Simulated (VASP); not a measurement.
# Hf2Pd2Se2Br2O3 (P1) in VASP: notebook

Runs on Hf2Pd2Se2Br2O3. Level: PBE. Tasks: single point.

Everything below comes from runs of VASP 6.6.1. Logs are shortened: lines on timing, memory, paths and dates and some standing lists are left out, and cuts for length are marked.

## 1. The cell of the first run

The typed cell holds 11 atoms: a = 5.570 Å, b = 5.495 Å, c = 6.188 Å, α = 102.68°, β = 100.50°, γ = 93.38°.

## 2. Single point, PBE

INCAR reads:

```
SYSTEM = Hf2Pd2Se2Br2O3
PREC = Accurate
ENCUT = 520
EDIFF = 1E-6
ISMEAR = -1
SIGMA = 0.05
LREAL = .False.
LASPH = .True.
NELM = 60
ALGO = Normal
ISIF = 2
LWAVE = .False.
LCHARG = .True.
GGA = PE
LELF = .True.
LVHAR = .True.
NBANDS = 53
```

KPOINTS reads:

```
regular mesh
0
Gamma
  4 4 3
  0 0 0
```

POSCAR reads:

```
Hf2Pd2Se2Br2O3
1.0
    5.5673828241      0.0944220077      0.1549102840
   -0.4090971828      5.4730018543     -0.2785111848
   -1.2741989071     -1.1563722916      5.9435795794
Hf Pd Se Br O
2 2 2 2 3
Direct
    0.7533706689      0.3801233993      0.3428963551
    0.2897410485      0.4755950185      0.5902663638
    0.9120635262      0.1539837396      0.8748383826
    0.2565504733      0.8774477781      0.3446319873
    0.5702294941      0.3982401807      0.9380826311
    0.6426929599      0.8056814742      0.5473111997
    0.8336800769      0.9323221061      0.1477293038
    0.2581170590      0.8838695990      0.8873356421
    0.9667681488      0.3335236459      0.6278832238
    0.4374809151      0.2204399380      0.3893984827
    0.0793156291      0.5387731207      0.3096464280
```

Potentials or basis: VASP PAW PBE potentials, release 64 (Hf_pv, Pd, Se, Br, O).

Launch:

```
cat potpaw_PBE.64/Hf_pv/POTCAR potpaw_PBE.64/Pd/POTCAR potpaw_PBE.64/Se/POTCAR potpaw_PBE.64/Br/POTCAR potpaw_PBE.64/O/POTCAR > POTCAR
mpirun -np 1 vasp_std > vasp.out
```

OUTCAR:

```text
SYSTEM = Hf2Pd2Se2Br2O3
   PREC = Accurate
   ENCUT = 520
   EDIFF = 1E-6
   ISMEAR = -1
   LREAL = .False.
   LASPH = .True.
   NELM = 60
   ISIF = 2
   GGA = PE

 ion  position               nearest neighbor table
   1  0.753  0.380  0.343-   9 2.01  10 2.02  11 2.03   5 2.55   6 2.57   7 2.60   2 3.06   3 3.19
                             2 3.25
   2  0.290  0.476  0.590-  10 1.98   9 1.99  11 2.02   5 2.55   8 2.61   6 2.68   4 2.94   1 3.06
                             1 3.25   4 3.28   3 3.60
   3  0.912  0.154  0.875-   9 2.05   7 2.37   5 2.43   8 2.50   6 2.62   1 3.19   2 3.60
   4  0.257  0.877  0.345-  11 2.00  10 2.02   6 2.39   7 2.51   8 2.84   2 2.94   2 3.28
   5  0.570  0.398  0.938-   3 2.43   2 2.55   1 2.55
   6  0.643  0.806  0.547-   4 2.39   1 2.57   3 2.62   2 2.68
   7  0.834  0.932  0.148-   3 2.37   4 2.51   1 2.60
   8  0.258  0.884  0.887-   3 2.50   2 2.61   4 2.84
   9  0.967  0.334  0.628-   2 1.99   1 2.01   3 2.05
  10  0.437  0.220  0.389-   2 1.98   1 2.02   4 2.02
  11  0.079  0.539  0.310-   4 2.00   2 2.02   1 2.03

  LATTYP: Found a triclinic cell.
 ALAT       =    12.4814163686
 B/A-ratio  =     0.5863480790
 C/A-ratio  =     0.8228634177
 COS(alpha) =     0.0000245877
 COS(beta)  =     0.5150110854
 COS(gamma) =     0.8352691656

  Lattice vectors:

 A1 = (   2.6098878271,   3.2546792788,  11.7635582580)
 A2 = (  -1.6832960899,   4.3166295627,   5.6650683946)
 A3 = (   4.7022810998,  -6.5349521382,   6.3770010482)

Analysis of symmetry for initial positions (statically):
=====================================================================
 Subroutine PRICEL returns:
 Original cell was already a primitive cell.

 Routine SETGRP: Setting up the symmetry group for a
 triclinic supercell.

 Subroutine GETGRP returns: Found  1 space group operations
 (whereof  1 operations were pure point group operations)
 out of a pool of  2 trial point group operations.

The static configuration has the point symmetry C_1 .

Analysis of symmetry for dynamics (positions and initial velocities):
=====================================================================
 Subroutine PRICEL returns:
 Original cell was already a primitive cell.

 Routine SETGRP: Setting up the symmetry group for a
 triclinic supercell.

 Subroutine GETGRP returns: Found  1 space group operations
 (whereof  1 operations were pure point group operations)
 out of a pool of  2 trial point group operations.

The dynamic configuration has the point symmetry C_1 .

 Subroutine INISYM returns: Found  1 space group operations
 (whereof  1 operations are pure point group operations),
 and found     1 'primitive' translations

----------------------------------------------------------------------------------------

                                     Primitive cell

  volume of cell :     180.7263

  direct lattice vectors                    reciprocal lattice vectors
     5.567382824  0.094422008  0.154910284     0.178209625  0.015417684  0.041204646
    -0.409097183  5.473001854 -0.278511185    -0.004096464  0.184187782  0.034957038
    -1.274198907 -1.156372292  5.943579579    -0.004836717  0.008229048  0.168812900

  length of vectors
     5.570337891  5.495332409  6.187642358     0.183559795  0.187520438  0.169082542

  position of ions in fractional coordinates (direct lattice)
     0.753370669  0.380123399  0.342896355
     0.289741048  0.475595019  0.590266364
     0.912063526  0.153983740  0.874838383
     0.256550473  0.877447778  0.344631987
     0.570229494  0.398240181  0.938082631
     0.642692960  0.805681474  0.547311200
     0.833680077  0.932322106  0.147729304
     0.258117059  0.883869599  0.887335642
     0.966768149  0.333523646  0.627883224
     0.437480915  0.220439938  0.389398483
     0.079315629  0.538773121  0.309646428

  ion indices of the primitive-cell ions
   primitive index   ion index
                 1           1
                 2           2
                 3           3
                 4           4
                 5           5
                 6           6
                 7           7
                 8           8
                 9           9
                10          10
                11          11

----------------------------------------------------------------------------------------

 KPOINTS: regular mesh

Automatic generation of k-mesh.
 Grid dimensions read from file:
 generate k-points for:    4    4    3

 Generating k-lattice:

  Cartesian coordinates                     Fractional coordinates (reciprocal lattice)
     0.044552406  0.003854421  0.010301161     0.250000000 -0.000000000 -0.000000000
    -0.001024116  0.046046946  0.008739260    -0.000000000  0.250000000  0.000000000
    -0.001612239  0.002743016  0.056270967     0.000000000 -0.000000000  0.333333333

  Length of vectors
     0.045889949  0.046880110  0.056360847

  Shift w.r.t. Gamma in fractional coordinates (k-lattice)
     0.000000000  0.000000000  0.000000000

 Subroutine IBZKPT returns following result:
 ===========================================

 Found     26 irreducible k-points:

 Following reciprocal coordinates:
            Coordinates               Weight
  0.000000  0.000000  0.000000      1.000000
  0.250000  0.000000  0.000000      2.000000
  0.500000  0.000000  0.000000      1.000000
 -0.000000  0.250000  0.000000      2.000000
  0.250000  0.250000  0.000000      2.000000
  0.500000  0.250000  0.000000      2.000000
[... 16 lines left out ...]
  0.000000 -0.250000  0.333333      2.000000
  0.250000 -0.250000  0.333333      2.000000
 [... further k-points ...]
   k-points           NKPTS =     26   k-points in BZ     NKDIM =     26   number of bands    NBANDS=     53
   number of dos      NEDOS =    301   number of ions     NIONS =     11
   total plane-waves  NPLWV =  84672
   dimension x,y,z NGX =    42 NGY =   42 NGZ =   48
   dimension x,y,z NGXF=    84 NGYF=   84 NGZF=   96
   ions per type =               2   2   2   2   3
   NGX,Y,Z   is equivalent  to a cutoff of  12.53, 12.71, 12.90 a.u.
   NGXF,Y,Z  is equivalent  to a cutoff of  25.07, 25.41, 25.79 a.u.
 SYSTEM =  Hf2Pd2Se2Br2O3
   PREC   = accura    normal or accurate (medium, high low for compatibility)
   ISTART =      0    job   : 0-new  1-cont  2-samecut
   ICHARG =      2    charge: 1-file 2-atom 10-const
   ISPIN  =      1    spin polarized calculation?
   LNONCOLLINEAR =      F non collinear calculations
   LSORBIT =      F    spin-orbit coupling
   LASPH  =      T    aspherical Exc in radial PAW
   ENCUT  =  520.0 eV  38.22 Ry    6.18 a.u.  10.36 10.22 11.50*2*pi/ulx,y,z
   NELM   =     60;   NELMIN=  2; NELMDL= -5     # of ELM steps
   EDIFF  = 0.1E-05   stopping-criterion for ELM
   LREAL  =      F    real-space projection
   EDIFFG = 0.1E-04   stopping-criterion for IOM
   NSW    =      0    number of steps for IOM
   IBRION =     -1    ionic relax: 0-MD 1-quasi-New 2-CG
   NFREE  =      0    steps in history (QN), initial steepest desc. (CG)
   ISIF   =      2    stress and relaxation
   ISYM   =      2    0-nonsym 1-usesym 2-fastsym
   POTIM  = 0.5000    time-step for ionic-motion
   TEBEG  =    0.0;   TEEND  =   0.0 temperature during run
   PSTRESS=    0.0 pullay stress
   NELECT =      84.0000    total number of electrons
   NUPDOWN=      -1.0000    fix difference up-down
   EMIN   =  10.00;   EMAX   =-10.00  energy-range for DOS
   EFERMI =   0.00;   METHOD = LEGACY
   ISMEAR =    -1;   SIGMA  =   0.05  broadening in eV -4-tet -1-fermi 0-gaus
   EFERMI_NEDOS =   21; number of points for ismear=-14 and -15
   IALGO  =     38    algorithm
   IMIX   =      4    mixing-type and parameters
     AMIX     =   0.40;   BMIX     =  1.00
     AMIX_MAG =   1.60;   BMIX_MAG =  1.00
  volume/ion in A,a.u.               =      16.43       110.87
  Fermi-wavevector in a.u.,A,eV,Ry     =   1.268121  2.396402 21.879963  1.608132
  Thomas-Fermi vector in A             =   2.401233
   LORBIT       =      0    0 simple, 1 ext, 2 COOP (PROOUT), +10 PAW based schemes
   GGA     = PE    functional components
   LHFCALC =     F    Hartree Fock is set to
   AEXX    =    0.0000 exact exchange contribution
   IVDW    =     0    specifies the selected vdW correction
   LEPSILON=     F    determine dielectric tensor
   LRPA    =     F    only Hartree local field effects (RPA)
 non-spin polarized calculation
  energy-cutoff  :      520.00
  volume of cell :      180.73
 maximum number of plane-waves:      4893
 NGX is ok and might be reduce to    42
   NGX = 21   NGY = 21   NGZ = 23

 number of electron      84.0000003 magnetization

 Free energy of the ion-electron system (eV)
  ---------------------------------------------------
  ext. energy  EPLUGINS =         0.00000000
  ---------------------------------------------------
  free energy    TOTEN  =       -68.89487159 eV

  energy without entropy =      -68.88421025  energy(sigma->0) =      -68.88954092

 E-fermi :   5.6288     XC(G=0): -10.9100

 val. band max:        5.5102315083   @ k =   0.5000   0.0000   0.0000
 cond. band min:       5.7127844818   @ k =   0.5000   0.5000   0.0000
 fundamental gap:      0.2025529735
 Fermi energy:         5.6287686589

 k-point     1 :       0.0000    0.0000    0.0000
  band No.  band energies     occupation
      1     -25.8055      2.00000
      2     -25.4893      2.00000
      3     -25.4505      2.00000
      4     -25.3943      2.00000
      5     -25.3178      2.00000
      6     -25.1662      2.00000
[... 45 lines left out ...]
     52      10.7190      0.00000
     53      10.9061      0.00000

 k-point     2 :       0.2500    0.0000    0.0000
  band No.  band energies     occupation
      1     -25.7739      2.00000
      2     -25.5401      2.00000
      3     -25.4383      2.00000
      4     -25.3808      2.00000
      5     -25.3082      2.00000
      6     -25.1854      2.00000
[... 45 lines left out ...]
     52      10.8100      0.00000
     53      11.2857      0.00000
[... 1174 lines left out ...]
     52      10.7985      0.00000
     53      11.1696      0.00000

 k-point    24 :       0.2500   -0.2500    0.3333
  band No.  band energies     occupation
      1     -25.7735      2.00000
      2     -25.5389      2.00000
      3     -25.4396      2.00000
      4     -25.3820      2.00000
      5     -25.3092      2.00000
      6     -25.1852      2.00000
[... 45 lines left out ...]
     52      10.7977      0.00000
     53      11.1289      0.00000

 [... further k-points ...]
[... 5 lines left out ...]
  --------------------------------------------------------------------------------------
  -------------------------------------------------------------------------------------
  Total       21.6319140     21.9235216     21.8117298     -0.1714164      0.0065863      0.0040783
  in kB      191.7715883    194.3567525    193.3656936     -1.5196434      0.0583893      0.0361548
  external PRESSURE =     193.1646781 kB  Pullay stress =       0.0000000 kB

 VOLUME and BASIS-vectors are now :
 -----------------------------------------------------------------------------
  energy-cutoff  :      520.00
  volume of cell :      180.73
      direct lattice vectors                 reciprocal lattice vectors
     5.567382824  0.094422008  0.154910284     0.178209625  0.015417684  0.041204646
    -0.409097183  5.473001854 -0.278511185    -0.004096464  0.184187782  0.034957038
    -1.274198907 -1.156372292  5.943579579    -0.004836717  0.008229048  0.168812900

 POSITION                                       TOTAL-FORCE (eV/Angst)
 -----------------------------------------------------------------------------------
      3.60188      1.75503      2.04887         0.069240     -0.047537      0.083733
      0.66642      1.94772      3.42072        -0.071425     -0.037601     -0.118633
      3.90009     -0.08277      5.29807         0.008348      0.006349     -0.009040
      0.63022      4.42797      1.84371        -0.001495      0.003830     -0.004077
      1.81646      1.14864      5.55299        -0.021218      0.014086      0.004679
      2.55113      3.83729      3.12816         0.004131     -0.031620      0.005641
      4.07177      5.01049      0.74752        -0.023389      0.021543      0.024988
     -0.05519      3.83570      5.06777         0.013336     -0.032973     -0.024049
      4.44588      1.19059      3.78875         0.053902      0.085644     -0.121162
      1.84927      0.79749      2.32080         0.059066      0.133336      0.045610
     -0.17338      2.59813      1.70264        -0.090497     -0.115057      0.112311
 -----------------------------------------------------------------------------------
    total drift:                                0.000971     -0.000438      0.000435

  FREE ENERGIE OF THE ION-ELECTRON SYSTEM (eV)
  ---------------------------------------------------
  free  energy   TOTEN  =       -68.8948715918 eV

  energy  without entropy=      -68.8842102503  energy(sigma->0) =      -68.88954092
```

It took 4.8 min on 1 thread of Intel Xeon Platinum 8375C at 2.90GHz (Ice Lake), shared host; peak memory 0.44 GiB.

Results:

| Property | Result |
| --- | --- |
| Free energy | -68.8949 eV |
| Pressure | 19.3 GPa |
| Largest force | 0.185 eV/Å |
| Band gap on the k mesh | 0.20 eV (least direct gap 0.37 eV) |

Forces in eV/Å, atoms in the order of the input:
```
Hf   0.069 -0.048  0.084
Hf  -0.071 -0.038 -0.119
Pd   0.008  0.006 -0.009
Pd  -0.001  0.004 -0.004
Se  -0.021  0.014  0.005
Se   0.004 -0.032  0.006
Br  -0.023  0.022  0.025
Br   0.013 -0.033 -0.024
O    0.054  0.086 -0.121
O    0.059  0.133  0.046
O   -0.090 -0.115  0.112
```

Levels at points of the mesh, in eV from the valence-band top:
```csv
k point,band 38,band 39,band 40,band 41,band 42,band 43,band 44,band 45,band 46,band 47
"(0.00, 0.00, 0.00)",-1.62,-1.34,-0.75,-0.32,-0.13,0.24,0.47,2.95,3.02,3.44
"(0.50, 0.00, 0.00)",-1.67,-1.58,-1.14,-0.34,0.00,1.07,1.21,2.68,2.95,3.19
"(0.00, 0.50, 0.00)",-1.49,-1.17,-1.13,-0.54,-0.25,0.99,1.15,2.83,2.86,3.08
"(0.50, 0.50, 0.00)",-1.67,-1.53,-0.92,-0.52,-0.39,0.20,1.00,2.46,2.67,3.13
```

Caveat: the cell stands under pressure; spin-orbit coupling is left out, which moves the levels of the heavy elements.

[end of part 1 of 2]
